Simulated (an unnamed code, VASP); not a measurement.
# CdSe: VASP beside the unnamed code, part 2 of 3

Aim: how closely do two programs agree when they are given the same cell, functional and k mesh? The cell is taken from a series of runs on this material, whose earlier steps may have relaxed, scaled, displaced or heated it; both programs get it as it stands.

VASP 6.6.1 and the unnamed code.

So far: The structure; VASP: zone-centre phonons, PBEsol, pair 1.

### 3. The unnamed code: zone-centre phonons, PBEsol, pair 1

Level of this step: the unnamed code beside VASP: Kohn-Sham DFT, plane waves, PBEsol (unnamed code).

The unnamed code runs on its PAW soft_1 files.

The same cell, functional and mesh now go to the unnamed code, which takes its cutoff from its data sets.

Input file input.yaml:

```yaml
crystal:
  lattice:
    - [4.36145681, 0.0, 0.0]
    - [-2.180728405, 3.6638184232, 0.0]
    - [0.0, 0.0, 24.4]
  atoms:
    - { symbol: Cd, position: [0.3307975284, 0.6615950568, 0.4184651146] }
    - { symbol: Se, position: [0.6692024716, 0.3384049432, 0.4012070166] }
  periodic: [true, true, false]
kpoints:
  mp_grid: { grid: [9, 9, 1] }
hamiltonian:
  xc: pbesol
  pseudopotentials: { kind: paw, paw: { folder: soft_1 }, xc_functional: pbe }
scf:
  occupations: { method: fixed }
output:
  eigenvalues: true
phonons:
  method: dfpt
```

Command:

```console
$ dft run input.yaml --threads 4 --pin off --max-ram 16384MiB --backend cpu --events-out ev --progress --plain --runs-dir out
```

Numbers of over 12 decimals in the logs are rounded to 6 here.

The log of the run:

```text
zone centre: on kpoints.mp_grid the ground state, and the responses unless they are solved on pairs of k-points, stand on 25 of the mesh's 81 k-points, reduced under 2 symmetry operations, with k and −k counted as one. Each operation leaves every solved displacement unchanged or reverses it
Engine: dft, aarch64-unknown-linux-gnu
Pseudopotentials: kind: paw
Pseudopotential: Cd, paw, valence charge 20, recommended cutoff 420 eV (normal), soft_1/Cd.paw
Pseudopotential: Se, paw, valence charge 16, recommended cutoff 420 eV (normal), soft_1/Se.paw
Functional definition: PBEsol
  exchange = pbesol_x
  correlation = pbesol_c
Crystal: 2 atoms, lattice volume = 389.902 Å³
Basis set: ecut = 420 eV, 7615 PW (Γ), exchange–correlation on 60×60×360 points (8 copies of the dense FFT grid, shifted against one another)
Bands: 22, of which v1, the nominal top of the filled ones, is band 18 counted from 1 (17 counted from 0)
Symmetry: 2 space group operations
k-points: 25 of 81 (time reversal used)
Non-local potential: Cd, projectors of the file, l = 0: 3, l = 1: 2, l = 2: 2, l = 3: 1
Non-local potential: Se, projectors of the file, l = 0: 2, l = 1: 2, l = 2: 3, l = 3: 1
PAW form: soft (Blöchl's): semilocal exchange-correlation on the pseudo side does not see the compensation charge
PAW frozen core: Cd, regenerated for the run's functional, and the local potential with it (the file was generated under x = pbe(κ = 0.804, μ = 0.219515), c = pbe(β = 0.066725))
PAW frozen core: Se, regenerated for the run's functional, and the local potential with it (the file was generated under x = pbe(κ = 0.804, μ = 0.219515), c = pbe(β = 0.066725))
PAW one-centre angular grid: Cd, 590 points (default); XC on 64 Gauss nodes
PAW one-centre angular grid: Se, 590 points (default); XC on 64 Gauss nodes
Initial density: superposition of atomic densities (neutral atoms: chi_scale 0, normalization atom)
Initial wavefunctions: pseudopotential atomic-orbital guess
Functional: x = pbesol(κ = 0.804, μ = 0.123457), c = pbesol(β = 0.046)
SCF iter   1: F=—  HF=-13609.401963 eV  |F-HF|=—  |Δ(HF+E_count)|=         —  Δρ=1.39e-2  dr2=1.87e0  ethr=3.10e-3  ⟨swp⟩=6.8  Hψ=2561  notcnv=0  defer=44
preconditioner: auto → Resta (q_TF=auto, 1.834 Å⁻¹)  ε∞=1.5  [insulator: Δε(μ)=1.783 eV  Ē_g=11.055 eV  n_scr=44 (ndim 8)  ℏωp=8.0 eV  f_vac=0.813  ε∞_Penn≈1.5  vacuum switching on, ρ_ref=8.9e-3 e/Å³]
SCF iter   2: F=—  HF=-13608.891710 eV  |F-HF|=—  |Δ(HF+E_count)|=   5.10e-1  Δρ=6.25e-3  dr2=2.48e-1  ethr=3.10e-3  ⟨swp⟩=3.9  Hψ=1215  notcnv=0  defer=50
SCF iter   3: F=—  HF=-13608.832471 eV  |F-HF|=—  |Δ(HF+E_count)|=   5.92e-2  Δρ=2.71e-3  dr2=3.98e-2  ethr=6.90e-4  ⟨swp⟩=3.8  Hψ=1294  notcnv=0  defer=50
SCF iter   4: F=—  HF=-13608.827832 eV  |F-HF|=—  |Δ(HF+E_count)|=   4.64e-3  Δρ=1.08e-3  dr2=6.92e-3  ethr=1.11e-4  ⟨swp⟩=3.4  Hψ=1051  notcnv=0  defer=50
SCF iter   5: F=—  HF=-13608.826431 eV  |F-HF|=—  |Δ(HF+E_count)|=   1.40e-3  Δρ=3.36e-4  dr2=3.19e-4  ethr=1.92e-5  ⟨swp⟩=4.0  Hψ=1117  notcnv=0  defer=50
SCF iter   6: F=—  HF=-13608.826539 eV  |F-HF|=—  |Δ(HF+E_count)|=   1.08e-4  Δρ=8.29e-5  dr2=2.08e-5  ethr=8.85e-7  ⟨swp⟩=2.3  Hψ=1026  notcnv=0  defer=50
SCF iter   7: F=—  HF=-13608.826537 eV  |F-HF|=—  |Δ(HF+E_count)|=   1.41e-6  Δρ=3.16e-5  dr2=3.27e-6  ethr=5.79e-8  ⟨swp⟩=3.1  Hψ=1125  notcnv=0  defer=50
SCF iter   8: F=—  HF=-13608.826559 eV  |F-HF|=—  |Δ(HF+E_count)|=   2.15e-5  Δρ=6.93e-6  dr2=1.13e-7  ethr=9.09e-9  ⟨swp⟩=2.8  Hψ=1007  notcnv=0  defer=50
SCF iter   9: F=—  HF=-13608.826559 eV  |F-HF|=—  |Δ(HF+E_count)|=   1.12e-7  Δρ=1.78e-6  dr2=7.59e-9  ethr=3.14e-10  ⟨swp⟩=3.0  Hψ=1117  notcnv=0  defer=50
SCF iter  10: F=—  HF=-13608.826559 eV  |F-HF|=—  |Δ(HF+E_count)|=  6.88e-10  Δρ=3.21e-7  dr2=2.97e-10  ethr=2.11e-11  ⟨swp⟩=3.2  Hψ=1119  notcnv=0  defer=50
SCF iter  11: F=-13608.826559 eV  HF=-13608.826559 eV  |F-HF|=2.73e-11  |Δ(HF+E_count)|=  3.38e-10  Δρ=4.72e-8  dr2=8.50e-12  ethr=1.00e-12  ⟨swp⟩=21.1  Hψ=5117  notcnv=0
SCF 1 converged in 11 iterations: F = -13608.826559 eV  dr2 = 8.50e-12
  greatest PAW one-centre occupation: 1.000 electrons in one spin orbital (limit 2), on the Cd atom at site 0 (counted from 0), in its partial waves of l = 0
DFPT response loops at Γ: preconditioner auto → none (the input reference at scf.mixing.eps_inf says where Resta's filter doesn't serve); β = 0.50; Broyden in place of MSR1
SCF converged after 11 iterations
Free energy (F): -13608.826559 eV
Harris-Foulkes:  -13608.826559 eV  (|F-HF|=2.73e-11)
Internal energy: -13608.826559 eV  (E = F + TS)
E sigma→0 (E₀):  -13608.826559 eV
Fermi energy:    -5.440695 eV
--- Per-component energies (eV) ---
  E_band       = -1351.562767
  E_kinetic    = 551.678147
  E_local      = -46460.898648  (includes V_loc(G=0)·N_el)
  E_nonlocal   = -229.988856
  E_hartree    = 22909.271290
  E_xc         = -239.582234
  E_vxc        = -285.292271  (∫ρ·V_xc dr)
  E_paw        = -6115.777745  (= ΣΔE_a)
  E_vpaw       = -745.603799  (= ΣTr[D̂ρ^β])
  E_aug_tail   = -0.000049  (compensation charges beyond the density's cutoff)
  E_ewald      = 15975.121123
  E_core_change = 1.350413  (= ΣΔE_core)
  E_smearing   = -0.000000  (= −TS)
  E_closure    = 0.000000  (closes the sum)
  Σ components = -13608.826559   (vs F -13608.826559, Δ=0.00e0)
--- Band table (eV; the first three rows and the last of 25) ---
  k-point 0: bands = [... 14 lower, -12.8894, -7.1289, -5.6434, -5.4407, -4.1581, -1.1024 (-1.1037°), 0.0419, 0.1142]
  k-point 1: bands = [... 14 lower, -12.8706, -7.0885, -6.2257, -5.8360, -3.4378, -0.9893 (-0.9903°), 0.1233, 0.2089]
  k-point 2: bands = [... 14 lower, -12.8217, -7.6660, -6.6072, -6.2751, -2.6911, -0.9011 (-0.9012°), 0.2098, 0.4846]
  k-point 24: bands = [... 14 lower, -12.7190, -8.9675, -7.2934, -6.1495, -1.8613, -0.2445 (-0.2445°), 0.5067, 1.2480]
  ° read free of the cell's end (the report's vacuum.weakly_bound_levels)
--- Phonons (Γ-DFPT): 6 representative perturbations + reference, on 25 of 81 k-points (Σ response iterations 25) ---
  k mesh reduced under 2 symmetry operations, with k and −k counted as one. Each operation leaves every solved displacement unchanged or reverses it
  ASR residual: 3.520e-5 → 0.000e0 eV/Å²; symmetrization residual: 8.594e-6 eV/Å²
  ASR residual per site (eV/Å²): 3.52e-5 2.59e-5
  Γ frequencies (cm⁻¹): 0.00 0.00 0.00 73.24 218.59 223.27
  non-analytic LO–TO correction: not included (Born effective charges unavailable; polar crystals: no LO–TO splitting at Γ)
```

The job ended after 47 s (4 threads of Arm Neoverse V1, shared host; peak memory 1.2 GiB).

### 4. Differences

Known differences besides the potentials themselves: fixed occupations in the unnamed code, narrow Gaussian smearing in VASP; the unnamed code cuts the interaction across the vacuum, VASP repeats the sheet without a dipole correction; the data sets hold 36 valence electrons in the unnamed code (on its PAW soft_1 files) and 18 in VASP; the cutoff is 420 eV in the unnamed code and 500 eV in VASP; the unnamed code makes its cores anew for this functional, VASP keeps those of its PBE data sets. Total energies have different zeros and are not compared.

The two programs side by side:

```
             quantity  unnamed  VASP  difference
optical mode 1 (cm⁻¹)    73.2   71.4     +2.59 %
optical mode 2 (cm⁻¹)   218.6  222.4     -1.70 %
optical mode 3 (cm⁻¹)   223.3  227.2     -1.71 %
```

Modes are paired by rising frequency, not by their patterns, so a pair may set unlike modes beside each other; they are those without the splitting of longitudinal modes. Where the cell holds vacuum, a pressure given here is an average over it and none of the material.

### 5. The unnamed code: zone-centre phonons, PBEsol, pair 2

Second derivatives magnify differences that forces hide, and they need a tight electronic threshold.

The cell is taken from a series of runs on this material, whose earlier steps may have relaxed, scaled, displaced or heated it; both programs get it as it stands.

input.yaml, the sections that differ from step 3:

```yaml
crystal:
  lattice:
    - [4.2742276738, 0.0, 0.0]
    - [-2.1371138369, 3.777132395, 0.0]
    - [0.0, 0.0, 24.4]
  atoms:
    - { symbol: Cd, position: [0.3349276019, 0.6698552039, 0.4176637116] }
    - { symbol: Se, position: [0.6650723981, 0.3301447961, 0.4020084196] }
  periodic: [true, true, false]
# kpoints, hamiltonian, scf, output, phonons: as in step 3
```

The log of the run:

```text
[...]
Crystal: 2 atoms, lattice volume = 393.922 Å³
Basis set: ecut = 420 eV, 7715 PW (Γ), exchange–correlation on 60×60×360 points (8 copies of the dense FFT grid, shifted against one another)
Bands: 22, of which v1, the nominal top of the filled ones, is band 18 counted from 1 (17 counted from 0)
Symmetry: 2 space group operations
k-points: 25 of 81 (time reversal used)
[...]
k-point 2: bands = [... 14 lower, -12.8537, -7.8243, -6.6282, -6.1282, -2.6556, -0.8626 (-0.8627°), 0.1497, 0.4814]
  k-point 24: bands = [... 14 lower, -12.7155, -8.9392, -7.4017, -6.1215, -1.8399, -0.4780 (-0.4780°), 0.3465, 1.2127]
  ° read free of the cell's end (the report's vacuum.weakly_bound_levels)
[...]
ASR residual: 4.943e-5 → 0.000e0 eV/Å²; symmetrization residual: 1.440e-5 eV/Å²
  ASR residual per site (eV/Å²): 4.94e-5 4.92e-5
  Γ frequencies (cm⁻¹): 0.00 0.00 0.00 66.94 216.90 219.98
[...]
[key lines of the parts left out:]
SCF converged after 11 iterations
Free energy (F): -13608.834907 eV
Fermi energy:    -5.525528 eV
```

Elapsed: 49 s, on 4 threads of Arm Neoverse V1, shared host; peak memory 1.2 GiB.

### 6. VASP: zone-centre phonons, PBEsol, pair 2

The same cell, functional and mesh now go to VASP, with its own data sets.

Input file INCAR:

```
SYSTEM = CdSe
PREC = Accurate
ENCUT = 500
EDIFF = 1E-08
NELM = 120
ISMEAR = 0
SIGMA = 0.01
LREAL = .FALSE.
ALGO = Normal
GGA = PS
NBANDS = 15
LORBIT = 11
LWAVE = .FALSE.
LCHARG = .FALSE.
ISIF = 2
IBRION = 8
LASPH = .TRUE.
GGA_COMPAT = .FALSE.
EFERMI = MIDGAP
NELMDL = -8
KPAR = 2
```

Input file POSCAR:

```
CdSe
1.0
    4.2742276738      0.0000000000      0.0000000000
   -2.1371138369      3.7771323950      0.0000000000
    0.0000000000      0.0000000000     24.4000000000
Cd Se
1 1
Direct
    0.3349276019      0.6698552039      0.4176637116
    0.6650723980      0.3301447961      0.4020084196
```

Input file KPOINTS:

```
Automatic mesh
0
Gamma
9 9 1
0 0 0
```

Potentials, in the order of the species: Cd and Se (PBE family, release 64).

Command:

```console
$ mpirun -np 2 vasp_std
```

The log of the run:

```text
[banner, memory and clock lines left out]
running    2 mpi-ranks, on    1 nodes
[...]
[... a notice as in an earlier step ...]

 LDA part: xc-table for (Slater+PW92), standard interpolation
 POSCAR, INCAR and KPOINTS ok, starting setup
[...]
entering main loop
       N       E                     dE             d eps       ncg     rms          rms(c)
DAV:   1     0.144530635104E+03    0.14453E+03   -0.52748E+03   750   0.781E+02
DAV:   2     0.852586426714E+01   -0.13600E+03   -0.12705E+03  1027   0.182E+02
DAV:   3    -0.582316654992E+01   -0.14349E+02   -0.14184E+02   814   0.757E+01
DAV:   4    -0.609160843566E+01   -0.26844E+00   -0.26804E+00  1009   0.107E+01
[...]
DAV:  27    -0.552648200307E+01   -0.39886E-07    0.10530E-09   739   0.439E-05    0.150E-05
DAV:  28    -0.552648202125E+01   -0.18183E-07    0.11315E-09   648   0.520E-05    0.109E-05
DAV:  29    -0.552648202475E+01   -0.34981E-08    0.12891E-09   704   0.281E-05
   1 F= -.55264820E+01 E0= -.55264820E+01  d E =0.000000E+00
[...]
RMM:  11    -0.838491744610E-01   -0.13267E-06    0.18443E-09  1306   0.318E-05    0.698E-06
RMM:  12    -0.838491561139E-01    0.18347E-07    0.76227E-09  1316   0.796E-06    0.184E-06
RMM:  13    -0.838491568025E-01   -0.68861E-09    0.10506E-09  1285   0.517E-06    0.895E-07
 first order change of Fermi-energy  -0.72395E+00
 force on displaced ion       2 direction 2 :   0.000  -8.537  -0.021
 Linear response progress:
  Degree of freedom:   6/  6
       N       E                     dE             d eps       ncg     rms          rms(c)
RMM:   1    -0.108304295300E+00   -0.10830E+00    0.73310E-02  1739   0.124E+00
RMM:   2    -0.107045737686E+00    0.12586E-02   -0.16531E-03  1182   0.248E-01    0.680E-02
RMM:   3    -0.107086743166E+00   -0.41005E-04   -0.94245E-05  1382   0.584E-02    0.430E-02
RMM:   4    -0.107175246119E+00   -0.88503E-04   -0.59851E-05  1419   0.369E-02    0.134E-02
[...]
RMM:  14    -0.107144368047E+00   -0.55749E-07   -0.14212E-08  1458   0.272E-05    0.739E-06
RMM:  15    -0.107144435454E+00   -0.67408E-07   -0.26144E-08  1530   0.545E-05    0.528E-06
RMM:  16    -0.107144425831E+00    0.96239E-08   -0.45338E-08  1369   0.136E-05    0.308E-06
 first order change of Fermi-energy  -0.67830E+00
 force on displaced ion       2 direction 3 :  -0.000  -0.016  -0.711
 Linear response finished
```

Hardware: 2 MPI ranks of AMD EPYC 9R45 (Zen 5), shared host.

From OUTCAR (step 6):

```text
  Total        0.8420193      0.5371221      0.0059854      0.0000000      0.0001970      0.0000000
  in kB        3.4247031      2.1846099      0.0243440      0.0000000      0.0008013      0.0000000
  external PRESSURE =       1.8778857 kB  Pullay stress =       0.0000000 kB

 POSITION                                       TOTAL-FORCE (eV/Angst)
 -----------------------------------------------------------------------------------
     -0.00000      2.53013     10.19099         0.000000      0.000824      0.027655
      2.13711      1.24700      9.80901        -0.000000     -0.000824     -0.027655
 -----------------------------------------------------------------------------------
    total drift:                                0.000000      0.000343      0.001013

[... 1 part as in an earlier step ...]

[... 1 further part left out ...]
```

### 7. Side by side

What differs besides the data sets and the points named for the pairs above, as far as they apply: the data sets hold 36 valence electrons in the unnamed code (on its PAW soft_1 files) and 18 in VASP. Total energies have different zeros and are not compared.

The two programs side by side:

```
             quantity  unnamed  VASP  difference
optical mode 1 (cm⁻¹)    66.9   65.3     +2.52 %
optical mode 2 (cm⁻¹)   216.9  220.6     -1.66 %
optical mode 3 (cm⁻¹)   220.0  223.8     -1.70 %
```

Modes are paired by rising frequency, not by their patterns, so a pair may set unlike modes beside each other; they are those without the splitting of longitudinal modes. Where the cell holds vacuum, a pressure given here is an average over it and none of the material.

[end of part 2 of 3]

[Lines on the potential files, build, host, timing and source positions are cut from VASP's logs without a mark.]

[Logs are printed without paths, hosts, clocks, repeated set-up lines and the standing remarks that a program may print on its own settings, such as how far it seeks lower states.]

[Hosts, paths, dates, database ids (printed as entryN), source tags and the programs' standing remarks are cut or masked in the printed files.]

[VASP runs that did not converge can be left out without a line of their own.]
